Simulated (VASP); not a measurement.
Method: SCAN meta-GGA, VASP's PBE PAW potentials (set 64) (plane waves; VASP).

A VASP calculation is set up with these files.

### POSCAR
```
Sn
1
    0.0000000000     3.3422704757     3.3422704757
    3.3422704757     0.0000000000     3.3422704757
    3.3422704757     3.3422704757     0.0000000000
Sn
2
Direct
  0.0000000000   0.0000000000   0.0000000000
  0.2500000000   0.2500000000   0.2500000000
```

### INCAR
```
ALGO  =  Normal
EDIFF  =  1E-7
ENCUT  =  520
ISIF  =  2
ISMEAR  =  1
LASPH  =  .TRUE.
LCHARG  =  .FALSE.
LMAXMIX  =  4
LMIXTAU  =  .TRUE.
LREAL  =  .FALSE.
LWAVE  =  .FALSE.
METAGGA  =  SCAN
NELM  =  100
PREC  =  Accurate
SIGMA  =  0.1
SYSTEM  =  Sn
```

File KPOINTS:
```
Automatic mesh
0
Gamma
10 10 10
0 0 0
```

POTCAR, in this order: Sn_d (PBE.64 set). Program: vasp_std.

Unless said otherwise, spin-orbit coupling is left out, though it shifts the bands of the heavy elements here.

Question: What does the run give for the energy per atom (σ→0), pressure, band gap (on the k-mesh)?

Answer: 
energy per atom (σ→0): -35.871 eV/atom
band gap (on the k-mesh): none (metal, semimetal or under 0.01 eV)
pressure: -2.12 GPa

### OSZICAR
```
...
DAV:  52    -0.717427335154E+02    0.29315E-05   -0.88806E-08  1314   0.401E-03    0.100E-03
DAV:  53    -0.717427310490E+02    0.24664E-05   -0.14405E-07  1314   0.427E-03    0.679E-04
DAV:  54    -0.717427302594E+02    0.78964E-06   -0.36434E-08   846   0.274E-03    0.411E-04
DAV:  55    -0.717427292311E+02    0.10283E-05   -0.42474E-08   850   0.224E-03    0.183E-04
DAV:  56    -0.717427290800E+02    0.15113E-06   -0.18286E-08   846   0.161E-03    0.112E-04
DAV:  57    -0.717427287901E+02    0.28981E-06   -0.11306E-08   846   0.149E-03    0.682E-05
DAV:  58    -0.717427287583E+02    0.31800E-07   -0.20555E-09   846   0.702E-04
   1 F= -.71742729E+02 E0= -.71742453E+02  d E =-.825858E-03
```

The compound is Sn in the diamond structure, grey tin, stable below 13 °C. This cell is one point of a volume scan, at 1.06 of the reference volume.
